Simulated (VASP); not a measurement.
Here is the system:

```yaml
crystal:
  lattice:
    - [4.39571, 0.00000, 0.00000]
    - [0.00000, 6.21647, 0.00000]
    - [0.00000, 0.00000, 28.42357]
  atoms:
    - { symbol: Pb, position: [0.00000, 0.00000, 0.30920] }
    - { symbol: Pb, position: [0.50000, 0.50000, 0.37417] }
    - { symbol: Pb, position: [0.00000, 0.00000, 0.46650] }
    - { symbol: Pb, position: [0.50000, 0.50000, 0.53350] }
    - { symbol: Pb, position: [0.00000, 0.00000, 0.62583] }
    - { symbol: Pb, position: [0.50000, 0.50000, 0.69080] }
    - { symbol: Se, position: [0.50000, 0.00000, 0.37499] }
    - { symbol: Se, position: [0.00000, 0.50000, 0.30741] }
    - { symbol: Se, position: [0.50000, 0.00000, 0.53447] }
    - { symbol: Se, position: [0.00000, 0.50000, 0.46553] }
    - { symbol: Se, position: [0.50000, 0.00000, 0.69259] }
    - { symbol: Se, position: [0.00000, 0.50000, 0.62501] }
```

All values below come from PBE GGA, VASP's PBE PAW potentials (set 64) (plane waves; VASP). Settings: PREC = Normal, 400 eV cut-off, 5×4×1 Γ-centred mesh, Gaussian smearing of 0.050 eV, potentials Pb_d Se.

Task: Estimate the energy per atom (σ→0).

Result: 
The energy per atom (σ→0) is -4.019 eV/atom.

Total energies compare only between runs with the same potentials, cut-off and functional.

The cell is a thin slab with vacuum, built from PbSe (rock salt): (110) face.
